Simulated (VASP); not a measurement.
Level of theory: PBE GGA with D3 dispersion (Becke-Johnson damping), VASP's PBE PAW potentials (set 64) (plane waves; VASP).

The input files of a VASP run:

KPOINTS:
```
Regular mesh
0
gamma
  6 6 1
0 0 0
```

### POSCAR
```
Au slab of BN/Au
1
    5.0080000000     0.0000000000     0.0000000000
   -2.5040000000     4.3370560000     0.0000000000
    0.0000000000     0.0000000000    22.0667670000
Au
12
Direct
  0.0000000000   0.0000000000   0.3354892141
  0.3333330000   0.0000000000   0.4460323594
  0.3333330000   0.3333330000   0.5539676406
  0.0000000000   0.0000000000   0.6645107859
  0.3333330000   0.6666670000   0.3354892141
  0.6666670000   0.6666670000   0.4460323594
  0.6666670000   0.0000000000   0.5539676406
  0.3333330000   0.6666670000   0.6645107859
  0.6666670000   0.3333330000   0.3354892141
  0.0000000000   0.3333330000   0.4460323594
  0.0000000000   0.6666670000   0.5539676406
  0.6666670000   0.3333330000   0.6645107859
```

INCAR:
```
ALGO = Normal
DIPOL = 0.5 0.5 0.5
EDIFF = 1E-6
ENCUT = 450
GGA = PE
IDIPOL = 3
ISMEAR = 1
IVDW = 12
LASPH = .True.
LCHARG = .False.
LDIPOL = .True.
LMAXMIX = 6
LORBIT = 11
LREAL = Auto
LVHAR = .True.
LWAVE = .False.
NELM = 100
NELMIN = 4
PREC = Normal
SIGMA = 0.1
SYMPREC = 1E-4
SYSTEM = Au slab of BN/Au
```

POTCAR, in this order: Au (PBE.64 set). Program: vasp_std. Read from the step before: WAVECAR.

The resulting files:

File OUTCAR:
```
 ion  position               nearest neighbor table
   1  0.000  0.000  0.335-   5 2.89   9 2.89   9 2.89   5 2.89   9 2.89   5 2.89   2 2.96   6 2.96
                            10 2.96
   2  0.333  0.000  0.446-  10 2.89   6 2.89  10 2.89   6 2.89  10 2.89   6 2.89   3 2.91  11 2.91
                             7 2.91   1 2.96   5 2.96   9 2.96
   3  0.333  0.333  0.554-   7 2.89  11 2.89   7 2.89  11 2.89  11 2.89   7 2.89  10 2.91   2 2.91
                             6 2.91   4 2.96  12 2.96   8 2.96
   4  0.000  0.000  0.665-   8 2.89  12 2.89  12 2.89   8 2.89  12 2.89   8 2.89   7 2.96  11 2.96
                             3 2.96
   5  0.333  0.667  0.335-   1 2.89   9 2.89   9 2.89   1 2.89   1 2.89   9 2.89   2 2.96  10 2.96
                             6 2.96
   6  0.667  0.667  0.446-   2 2.89  10 2.89   2 2.89  10 2.89  10 2.89   2 2.89  11 2.91   7 2.91
                             3 2.91   1 2.96   5 2.96   9 2.96
   7  0.667  0.000  0.554-   3 2.89  11 2.89   3 2.89  11 2.89   3 2.89  11 2.89  10 2.91   6 2.91
                             2 2.91   4 2.96  12 2.96   8 2.96
   8  0.333  0.667  0.665-   4 2.89  12 2.89  12 2.89   4 2.89   4 2.89  12 2.89  11 2.96   7 2.96
                             3 2.96
   9  0.667  0.333  0.335-   1 2.89   5 2.89   5 2.89   1 2.89   1 2.89   5 2.89  10 2.96   2 2.96
                             6 2.96
  10  0.000  0.333  0.446-   2 2.89   6 2.89   2 2.89   6 2.89   6 2.89   2 2.89   3 2.91   7 2.91
                            11 2.91   9 2.96   1 2.96   5 2.96
  11  0.000  0.667  0.554-   7 2.89   3 2.89   7 2.89   3 2.89   3 2.89   7 2.89   6 2.91   2 2.91
                            10 2.91   8 2.96   4 2.96  12 2.96
  12  0.667  0.333  0.665-   4 2.89   8 2.89   8 2.89   4 2.89   4 2.89   8 2.89   7 2.96  11 2.96
                             3 2.96
  LATTYP: Found a hexagonal cell.
 ALAT       =     5.0080000000
 C/A-ratio  =     4.4063033147
 Subroutine PRICEL returns following result:
  LATTYP: Found a hexagonal cell.
 ALAT       =     2.8913673864
 C/A-ratio  =     7.6319485044
 Subroutine GETGRP returns: Found 12 space group operations
The static configuration has the point symmetry D_3d.
The dynamic configuration has the point symmetry D_3d.
 Subroutine INISYM returns: Found 12 space group operations
 Subroutine IBZKPT returns following result:
 Found      7 irreducible k-points:

 Following reciprocal coordinates:
            Coordinates               Weight
  0.000000  0.000000  0.000000      1.000000
  0.166667  0.000000  0.000000      6.000000
  0.333333 -0.000000  0.000000      6.000000
  0.500000 -0.000000  0.000000      3.000000
  0.166667  0.166667  0.000000      6.000000
  0.333333  0.166667  0.000000     12.000000
  0.333333  0.333333  0.000000      2.000000
   k-points           NKPTS =      7   k-points in BZ     NKDIM =      7   number of bands    NBANDS=     79
   number of dos      NEDOS =    301   number of ions     NIONS =     12
   total plane-waves  NPLWV =  94080
   dimension x,y,z NGX =    28 NGY =   28 NGZ =  120
   dimension x,y,z NGXF=    56 NGYF=   56 NGZF=  240
   ions per type =              12
   PREC   = normal    normal or accurate (medium, high low for compatibility)
   ISTART =      1    job   : 0-new  1-cont  2-samecut
   ICHARG =      0    charge: 1-file 2-atom 10-const
   ISPIN  =      1    spin polarized calculation?
   LNONCOLLINEAR =      F non collinear calculations
   LSORBIT =      F    spin-orbit coupling
   INIWAV =      1    electr: 0-lowe 1-rand  2-diag
   ENCUT  =  450.0 eV  33.07 Ry    5.75 a.u.   8.66  8.66 38.17*2*pi/ulx,y,z
   NELM   =    100;   NELMIN=  4; NELMDL=  0     # of ELM steps
   EDIFF  = 0.1E-05   stopping-criterion for ELM
   LREAL  =      T    real-space projection
   NLSPLINE    = F    spline interpolate recip. space projectors
   LMAXMIX     =    6 max onsite mixed and CHGCAR
   VOSKOWN=      0    Vosko Wilk Nusair interpolation
   EDIFFG = 0.1E-04   stopping-criterion for IOM
   NSW    =      0    number of steps for IOM
   NBLOCK =      1;   KBLOCK =      1    inner block; outer block
   IBRION =     -1    ionic relax: 0-MD 1-quasi-New 2-CG
   NFREE  =      0    steps in history (QN), initial steepest desc. (CG)
   ISIF   =      2    stress and relaxation
   ISYM   =      2    0-nonsym 1-usesym 2-fastsym
...
```

File OSZICAR:
```
       N       E                     dE             d eps       ncg     rms          rms(c)
DAV:   1    -0.368662920560E+02   -0.36866E+02   -0.34562E-04  1120   0.567E-02    0.231E-02
DAV:   2    -0.368662502524E+02    0.41804E-04   -0.15623E-04  1114   0.648E-02    0.144E-02
DAV:   3    -0.368662485168E+02    0.17356E-05   -0.13250E-05  1121   0.288E-02    0.254E-03
DAV:   4    -0.368662484677E+02    0.49100E-07   -0.17743E-06   733   0.472E-03
   1 F= -.42798610E+02 E0= -.42797852E+02  d E =-.227533E-02
```

File OUTCAR:
```
------------------------ aborting loop because EDIFF is reached ----------------------------------------
 Edisp (eV)   -5.93236
  FORCE on cell =-STRESS in cart. coord.  units (eV):
  Direction    XX          YY          ZZ          XY          YZ          ZX
  --------------------------------------------------------------------------------------
  Total      -8.52213    -8.52214    -0.13760     0.00000     0.00000    -0.00000
  in kB     -28.48793   -28.48794    -0.45998     0.00000     0.00000    -0.00000
  external pressure =      -19.15 kB  Pullay stress =        0.00 kB
  volume of cell :      479.29
      direct lattice vectors                 reciprocal lattice vectors
     5.008000000  0.000000000  0.000000000     0.199680511  0.115285576  0.000000000
    -2.504000000  4.337056000  0.000000000     0.000000000  0.230571152  0.000000000
     0.000000000  0.000000000 22.066767000     0.000000000  0.000000000  0.045317014
 POSITION                                       TOTAL-FORCE (eV/Angst)
 -----------------------------------------------------------------------------------
      0.00000      0.00000      7.40316        -0.000000     -0.000000      0.013737
      1.66933      0.00000      9.84249        -0.000000     -0.000000     -0.015655
      0.83467      1.44568     12.22427         0.000000      0.000000      0.015655
      0.00000      0.00000     14.66360        -0.000000     -0.000000     -0.013737
     -0.00000      2.89137      7.40316         0.000000     -0.000000      0.013737
      1.66933      2.89137      9.84249         0.000000     -0.000000     -0.015655
      3.33867      0.00000     12.22427        -0.000000     -0.000000      0.015655
     -0.00000      2.89137     14.66360        -0.000000     -0.000000     -0.013737
      2.50400      1.44568      7.40316         0.000000     -0.000000      0.013737
     -0.83467      1.44568      9.84249        -0.000000      0.000000     -0.015655
     -1.66933      2.89137     12.22427         0.000000     -0.000000      0.015655
      2.50400      1.44568     14.66360        -0.000000      0.000000     -0.013737
 -----------------------------------------------------------------------------------
    total drift:                                0.000000      0.000000      0.000000
  FREE ENERGIE OF THE ION-ELECTRON SYSTEM (eV)
  ---------------------------------------------------
  free  energy   TOTEN  =       -42.7986104365 eV

  energy  without entropy=      -42.7963351045  energy(sigma->0) =      -42.79785199

 total charge

# of ion       s       p       d       tot
------------------------------------------
    1        0.558   0.258   8.756   9.572
    2        0.527   0.325   8.774   9.626
    3        0.527   0.325   8.774   9.626
    4        0.558   0.258   8.756   9.572
    5        0.558   0.258   8.756   9.572
    6        0.527   0.325   8.774   9.626
    7        0.527   0.325   8.774   9.626
    8        0.558   0.258   8.756   9.572
    9        0.558   0.258   8.756   9.572
   10        0.527   0.325   8.774   9.626
   11        0.527   0.325   8.774   9.626
   12        0.558   0.258   8.756   9.572
--------------------------------------------------
tot          6.508   3.500 105.180 115.187
```
(Selected blocks of OUTCAR.)

The cell is a thin slab with vacuum, built from Au (fcc).
